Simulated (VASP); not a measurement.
# TiP in VASP: notebook

Runs on TiP. Level: PBE. Tasks: single point.

Program: VASP 6.6.1. These are calculated values, not measurements. Logs are shortened: lines on timing, memory, paths and dates and some standing lists are left out, and cuts for length are marked.

### 1 The cell of the first run

The cell holds a sheet with vacuum, 4 atoms: a = 3.557 Å, b = 3.557 Å, c = 34.952 Å, α = 90.00°, β = 90.00°, γ = 120.00°.

The cell was built by a generator and needn't be a form met in nature.

### 2 Single point, PBE (species swapped into a sheet of the TbBr type)

File INCAR:

```
SYSTEM = TiP
ALGO     = Fast           ! electronic algorithm
DIPOL    = 0.5 0.5 0.286
EDIFF    = 1E-6           ! SCF threshold, eV
ENCUT    = 520            ! plane-wave cutoff, eV
GGA      = PE             ! functional
IDIPOL   = 3            
ISIF     = 2              ! what is computed and relaxed
ISMEAR   = 0              ! smearing method
LASPH    = .True.         ! aspherical terms in the spheres
LCHARG   = .False.        ! write CHGCAR
LDIPOL   = .True.       
LREAL    = .False.        ! projectors in reciprocal space
LWAVE    = .False.        ! write WAVECAR
NBANDS   = 25             ! bands
NELM     = 100            ! most SCF steps
PREC     = Accurate       ! precision mode
SIGMA    = 0.1            ! smearing width, eV
```

File KPOINTS:

```
k-points
0
Gamma
  18 18 1
  0 0 0
```

File POSCAR:

```
TiP
1.0
    3.5574750404     -0.0000000032      0.0000000000
   -1.7787375175      3.0808637599      0.0000000000
    0.0000000000      0.0000000000     34.9522104000
Ti P
2 2
Direct
    0.6666666667      0.3333333333      0.2555229791
    0.3333333333      0.6666666667      0.3166868975
    0.0000000000      0.0000000000      0.2219269937
    0.0000000000      0.0000000000      0.3502828829
```

Potentials or basis: VASP PAW PBE potentials, release 64 (Ti_sv, P).

Launch:

```bash
cat potpaw_PBE.64/Ti_sv/POTCAR potpaw_PBE.64/P/POTCAR > POTCAR
mpirun -np 1 vasp_std > vasp.out
```

OUTCAR:

```text
SYSTEM = TiP
   EDIFF = 1E-6
   ENCUT = 520
   GGA = PE
   ISIF = 2
   ISMEAR = 0
   LASPH = .True.
   LREAL = .False.
   NELM = 100
   PREC = Accurate

 ion  position               nearest neighbor table
   1  0.667  0.333  0.256-   3 2.37   3 2.37   3 2.37
   2  0.333  0.667  0.317-   4 2.37   4 2.37   4 2.37
   3  0.000  0.000  0.222-   1 2.37   1 2.37   1 2.37
   4  0.000  0.000  0.350-   2 2.37   2 2.37   2 2.37

  LATTYP: Found a hexagonal cell.
 ALAT       =     3.5574750404
 C/A-ratio  =     9.8250050958

  Lattice vectors:

 A1 = (   3.5574750404,  -0.0000000032,   0.0000000000)
 A2 = (  -1.7787375175,   3.0808637599,   0.0000000000)
 A3 = (   0.0000000000,   0.0000000000,  34.9522104000)

Analysis of symmetry for initial positions (statically):
=====================================================================
 Subroutine PRICEL returns:
 Original cell was already a primitive cell.

 Routine SETGRP: Setting up the symmetry group for a
 hexagonal supercell.

 Subroutine GETGRP returns: Found 12 space group operations
 (whereof  6 operations were pure point group operations)
 out of a pool of 24 trial point group operations.

The static configuration has the point symmetry C_3v.
 The point group associated with its full space group is D_3d.

Analysis of symmetry for dynamics (positions and initial velocities):
=====================================================================
 Subroutine PRICEL returns:
 Original cell was already a primitive cell.

 Routine SETGRP: Setting up the symmetry group for a
 hexagonal supercell.

 Subroutine GETGRP returns: Found 12 space group operations
 (whereof  6 operations were pure point group operations)
 out of a pool of 24 trial point group operations.

The dynamic configuration has the point symmetry C_3v.
 The point group associated with its full space group is D_3d.

 Subroutine INISYM returns: Found 12 space group operations
 (whereof  6 operations are pure point group operations),
 and found     1 'primitive' translations

----------------------------------------------------------------------------------------

                                     Primitive cell

  volume of cell :     383.0796

  direct lattice vectors                    reciprocal lattice vectors
     3.557475040 -0.000000003  0.000000000     0.281098248  0.162292149  0.000000000
    -1.778737517  3.080863760  0.000000000     0.000000000  0.324584298  0.000000000
     0.000000000  0.000000000 34.952210400     0.000000000  0.000000000  0.028610494

[... 97 lines left out ...]
   PSTRESS=    0.0 pullay stress
   NELECT =      34.0000    total number of electrons
   NUPDOWN=      -1.0000    fix difference up-down
   EMIN   =  10.00;   EMAX   =-10.00  energy-range for DOS
   EFERMI =   0.00;   METHOD = LEGACY
   ISMEAR =     0;   SIGMA  =   0.10  broadening in eV -4-tet -1-fermi 0-gaus
   EFERMI_NEDOS =   21; number of points for ismear=-14 and -15
   IALGO  =     68    algorithm
   IMIX   =      4    mixing-type and parameters
     AMIX     =   0.40;   BMIX     =  1.00
     AMIX_MAG =   1.60;   BMIX_MAG =  1.00
  volume/ion in A,a.u.               =      95.77       646.29
  Fermi-wavevector in a.u.,A,eV,Ry     =   0.730250  1.379972  7.255508  0.533265
  Thomas-Fermi vector in A             =   1.822173
   LORBIT       =      0    0 simple, 1 ext, 2 COOP (PROOUT), +10 PAW based schemes
   GGA     = PE    functional components
   LHFCALC =     F    Hartree Fock is set to
   AEXX    =    0.0000 exact exchange contribution
   IVDW    =     0    specifies the selected vdW correction
   LEPSILON=     F    determine dielectric tensor
   LRPA    =     F    only Hartree local field effects (RPA)
 non-spin polarized calculation
 RMM-DIIS sequential band-by-band and
 Gauss-broadening in eV      SIGMA  =   0.10
  energy-cutoff  :      520.00
  volume of cell :      383.08
 maximum number of plane-waves:     10427
 NGX is ok and might be reduce to    28
   NGX = 13   NGY = 13   NGZ =129

 dipolmoment           0.000000      0.000000     -0.000001 electrons x Angstroem

 number of electron      34.0000006 magnetization

 dipolmoment           0.000000      0.000000      0.000000 electrons x Angstroem

 Free energy of the ion-electron system (eV)
  ---------------------------------------------------
  ext. energy  EPLUGINS =         0.00000000
  ---------------------------------------------------
  free energy    TOTEN  =       -26.80969478 eV

  energy without entropy =      -26.79438417  energy(sigma->0) =      -26.80203947

 E-fermi :  -2.9774     XC(G=0):  -2.4568

 val. band max:       -2.9910348052   @ k =   0.2222   0.0000   0.0000
 cond. band min:      -2.9697854137   @ k =   0.2222   0.1667   0.0000
 fundamental gap:      0.0212493915
 Fermi energy:        -2.9773948849

 k-point     1 :       0.0000    0.0000    0.0000
  band No.  band energies     occupation
      1     -59.7910      2.00000
      2     -59.7430      2.00000
      3     -36.2033      2.00000
      4     -36.0218      2.00000
      5     -36.0218      2.00000
      6     -36.0012      2.00000
[... 661 lines left out ...]
     24      -0.6886      0.00000
     25      -0.0796      0.00000

 [... further k-points ...]

------------------------ aborting loop because EDIFF is reached ----------------------------------------

 vacuum level on the upper side and lower side of the slab       (xc-potential included)        -0.025        -0.030

  FORCE on cell =-STRESS in cart. coord.  units (eV):
  Direction    XX          YY          ZZ          XY          YZ          ZX
  --------------------------------------------------------------------------------------
  -------------------------------------------------------------------------------------
  Total       -0.0180107     -0.0180107     -0.0393227      0.0000000      0.0000000     -0.0000000
  in kB       -0.0753273     -0.0753273     -0.1644616      0.0000000      0.0000000     -0.0000000
  external PRESSURE =      -0.1050388 kB  Pullay stress =       0.0000000 kB

 VOLUME and BASIS-vectors are now :
 -----------------------------------------------------------------------------
  energy-cutoff  :      520.00
  volume of cell :      383.08
      direct lattice vectors                 reciprocal lattice vectors
     3.557475040 -0.000000003  0.000000000     0.281098248  0.162292149  0.000000000
    -1.778737517  3.080863760  0.000000000     0.000000000  0.324584298  0.000000000
     0.000000000  0.000000000 34.952210400     0.000000000  0.000000000  0.028610494

 POSITION                                       TOTAL-FORCE (eV/Angst)
 -----------------------------------------------------------------------------------
      1.77874      1.02695      8.93109        -0.000000      0.000000      0.018400
      0.00000      2.05391     11.06891         0.000000     -0.000000     -0.018400
      0.00000      0.00000      7.75684         0.000000     -0.000000     -0.001007
      0.00000      0.00000     12.24316         0.000000      0.000000      0.001007
 -----------------------------------------------------------------------------------
    total drift:                                0.000000     -0.000000     -0.000002

  FREE ENERGIE OF THE ION-ELECTRON SYSTEM (eV)
  ---------------------------------------------------
  free  energy   TOTEN  =       -26.8096947776 eV

  energy  without entropy=      -26.7943841678  energy(sigma->0) =      -26.80203947

 vacuum level on the upper side and lower side of the slab         2.293         2.293
```

stdout:

```text
POSCAR found type information on POSCAR TiP
 POSCAR found :  2 types and       4 ions
 scaLAPACK will be used
 LDA part: xc-table for (Slater+PW92), standard interpolation
 POSCAR, INCAR and KPOINTS ok, starting setup
 FFT: planning ... GRIDC
 FFT: planning ... GRID_SOFT
 FFT: planning ... GRID
 WAVECAR not read
 entering main loop
WARNING in EDDRMM: call to ZHEGV failed, returncode =   8  4      6
WARNING in EDDRMM: call to ZHEGV failed, returncode =   6  3      9
WARNING in EDDRMM: call to ZHEGV failed, returncode =   8  4     13
```

It took 9.4 min on 1 thread of Intel Xeon 6975P-C (Granite Rapids), shared host; peak memory 0.7 GiB.

What came out:

| Property | Result |
| --- | --- |
| Free energy | -26.8097 eV |
| Largest force | 0.018 eV/Å |
| Band gap on the k mesh | none (metal or under the smearing width) |

Forces in eV/Å, atoms in the order of the input:
```
Ti   0.000  0.000  0.018
Ti   0.000  0.000 -0.018
P    0.000  0.000 -0.001
P    0.000  0.000  0.001
```

### 3 Single point, PBE (species swapped into a sheet of the TbBr type)

File INCAR:

```
SYSTEM = TiP
PREC = Accurate
ENCUT = 520
EDIFF = 1E-6
ISMEAR = 0
SIGMA = 0.1
LREAL = .FALSE.
LASPH = .TRUE.
NELM = 100
ALGO = Fast
ISIF = 2
LWAVE = .FALSE.
LCHARG = .FALSE.
LDIPOL = .TRUE.
IDIPOL = 3
DIPOL = 0.5 0.5 0.286
GGA = PE
NBANDS = 25
```

File KPOINTS:

```
Automatic mesh
0
G
  18 18 1
  0 0 0
```

File POSCAR:

```
TiP
1.0
    3.5633172363     -0.0000000032      0.0000000000
   -1.7816586154      3.0859232500      0.0000000000
    0.0000000000      0.0000000000     34.9522104000
Ti P
2 2
Direct
    0.6666666667      0.3333333333      0.2550345863
    0.3333333333      0.6666666667      0.3171752903
    0.0000000000      0.0000000000      0.2217770933
    0.0000000000      0.0000000000      0.3504327833
```

Potentials or basis: VASP PAW PBE potentials, release 64 (Ti_sv, P).

Launch:

```bash
cat potpaw_PBE.64/Ti_sv/POTCAR potpaw_PBE.64/P/POTCAR > POTCAR
mpirun -np 1 vasp_std > vasp.out
```

Run time: 8.7 min. Hardware: 1 thread of Intel Xeon 6975P-C (Granite Rapids), shared host; peak memory 0.7 GiB.

It converged, with:

| Item | Value |
| --- | --- |
| Free energy | -26.8073 eV |
| Largest force | 0.152 eV/Å |
| Band gap on the k mesh | none (metal or under the smearing width) |

Forces in eV/Å, atoms in the order of the input:
```
Ti   0.000  0.000  0.152
Ti   0.000  0.000 -0.152
P    0.000  0.000 -0.063
P    0.000  0.000  0.063
```

Levels at points of the mesh, in eV from the Fermi level:
| k point | band 13 | band 14 | band 15 | band 16 | band 17 | band 18 | band 19 | band 20 | band 21 | band 22 |
| --- | --- | --- | --- | --- | --- | --- | --- | --- | --- | --- |
| (0.00, 0.00, 0.00) | -1.63 | -1.63 | -1.35 | -1.35 | 0.44 | 0.93 | 0.93 | 1.33 | 1.33 | 2.04 |
| (0.50, 0.00, 0.00) | -2.11 | -1.43 | -1.19 | -1.16 | -0.87 | 0.08 | 1.12 | 1.65 | 1.66 | 2.02 |

### 4 Single point, PBE (species swapped into a sheet of the TbBr type)

INCAR, as its differences from that of step 3:

```diff
@@ -15,3 +15,3 @@
 IDIPOL = 3
-DIPOL = 0.5 0.5 0.286
+DIPOL = 0.5 0.5 0.500
 GGA = PE
```

File KPOINTS:

```
Automatic mesh
0
G
  6 6 1
  0 0 0
```

File POSCAR:

```
TiP
1.0
    3.2541636900      0.0000000000      0.0000000000
   -1.6270818400      2.8181884000      0.0000000000
    0.0000000000      0.0000000000     20.0000000000
Ti P
2 2
Direct
    0.6666666700      0.3333333300      0.4412639700
    0.3333333300      0.6666666700      0.5587360300
    0.0000000000      0.0000000000      0.3605973700
    0.0000000000      0.0000000000      0.6394026300
```

Launch:

```bash
cat potpaw_PBE.64/Ti_sv/POTCAR potpaw_PBE.64/P/POTCAR > POTCAR
mpirun -np 1 vasp_std > vasp.out
```

It took 38 s on 1 thread of Intel Xeon 6975P-C (Granite Rapids), shared host; peak memory 0.28 GiB.

It converged, with:

| Item | Value |
| --- | --- |
| Free energy | -26.0252 eV |
| Largest force | 0.910 eV/Å |
| Band gap on the k mesh | none (metal or under the smearing width) |

Forces in eV/Å, atoms in the order of the input:
```
Ti   0.000  0.000 -0.719
Ti   0.000  0.000  0.719
P    0.000  0.000  0.910
P    0.000  0.000 -0.910
```

Levels at points of the mesh, in eV from the Fermi level:
```
           k point  band 13  band 14  band 15  band 16  band 17  band 18  band 19  band 20
(0.00, 0.00, 0.00)    -0.27    -0.14    -0.14     0.14     0.14     0.62     1.37     1.57
(0.50, 0.00, 0.00)    -1.86    -1.65    -0.71    -0.53    -0.14     0.12     0.29     0.80
```

Caveat: the k mesh is coarse (spacing up to 0.37 Å⁻¹), so the values aren't converged.
